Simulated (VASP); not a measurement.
VASP runs on BaS (space group Fm-3m) share one base input (PBEsol GGA, plane waves, VASP's PBE PAW potentials (set 64)) and change the settings named in each case.

**KPOINTS**
```
Automatic mesh
0
Gamma
6 6 6
0 0 0
```

**INCAR**
```
# general
SYSTEM =BaS
PREC   =Accurate
ENCUT  =300   # plane-wave cut-off (eV)
LREAL  =.FALSE.   # projection in real space or not
LASPH  =.TRUE.   # aspherical one-centre terms

# electronic loop
EDIFF  =1E-6   # SCF stop (eV)
NELM   =100   # most electronic steps
ALGO   =Normal   # blocked Davidson
LMAXMIX=4

# smearing
ISMEAR =0   # Gaussian
SIGMA  =0.05

# functional
GGA    =PS

# ions
ISIF   =2

# output
LWAVE  =.FALSE.
LCHARG =.FALSE.
```

### POSCAR
```
BaS
4.6279390
  0.0000000000   0.7071067704   0.7071067704
  0.7071067704   0.0000000000   0.7071067704
  0.7071067704   0.7071067704   0.0000000000
Ba S
1 1
Cartesian
  0.0000000000   0.0000000000   0.0000000000
  0.7071067704   0.7071067704   0.7071067704
```

POTCAR, in this order: Ba_sv S (PBE.64 set). Program: vasp_std.

```json
[
 {"change": "base run", "E(σ→0) (eV/atom)": "-5.3286", "pressure (GPa)": "-3.30"},
 {"change": "EDIFF = 1E-09, ENCUT = 420, KPOINTS 9×9×9 Γ-centred mesh", "E(σ→0) (eV/atom)": "-5.3289", "pressure (GPa)": "-3.22"},
 {"change": "ENCUT = 150, KPOINTS 4×4×4 Γ-centred mesh", "E(σ→0) (eV/atom)": "-5.3333", "pressure (GPa)": "-9.87"},
 {"change": "EDIFF = 1E-04, ENCUT = 180, KPOINTS 3×3×3 Γ-centred mesh", "E(σ→0) (eV/atom)": "-5.3058", "pressure (GPa)": "-6.23"},
 {"change": "ENCUT = 150, ISMEAR = -1, SIGMA = 0.136, KPOINTS 8×8×8 Γ-centred mesh shifted by (0.5, 0.5, 0.5)", "E(σ→0) (eV/atom)": "-5.3324", "pressure (GPa)": "-9.93"},
 {"change": "KPOINTS 4×4×4 Γ-centred mesh shifted by (0.5, 0.5, 0.5)", "E(σ→0) (eV/atom)": "-5.3292", "pressure (GPa)": "-3.31"},
 {"change": "AEXX = 0.2, AGGAC = 0.81, AGGAX = 0.72, ALDAC = 0.19, GGA = B3, HFRCUT = -1, ISYM = 3, LHFCALC = .TRUE., PRECFOCK = Fast, KPOINTS 2×2×2 Γ-centred mesh", "E(σ→0) (eV/atom)": "-5.3970", "pressure (GPa)": "0.26"},
 {"change": "AEXX = 0.25, GGA = PE, HFSCREEN = 0.2, ISYM = 3, LHFCALC = .TRUE., PRECFOCK = Fast, KPOINTS 4×4×4 Γ-centred mesh", "E(σ→0) (eV/atom)": "-5.7713", "pressure (GPa)": "-2.06"}
]
```
 Energies of different potentials or functionals have different zeros.  Unless said otherwise, spin-orbit coupling is left out, though it shifts the bands of the heavy elements here. At 150 and 180 eV the cutoff is too low and the pressures carry a large Pulay error, while at 300 eV the pressure is close to that at 420 eV. The B3LYP row (GGA = B3) uses a coarse 2×2×2 mesh, so its energy and pressure shouldn't be taken as converged.

Left out are runs that ran out of time, are held back, or changed the cell or the kind of run, fixed moments of cells without a moment, rows past the twelfth, gaps on odd meshes, pressures of charged cells and columns that move by less than the noise.

The structure comes from a computed database's BaS entry; how it stands against other phases isn't given here. The cell was not relaxed at this level, its lattice was scaled by up to 2.5 %.
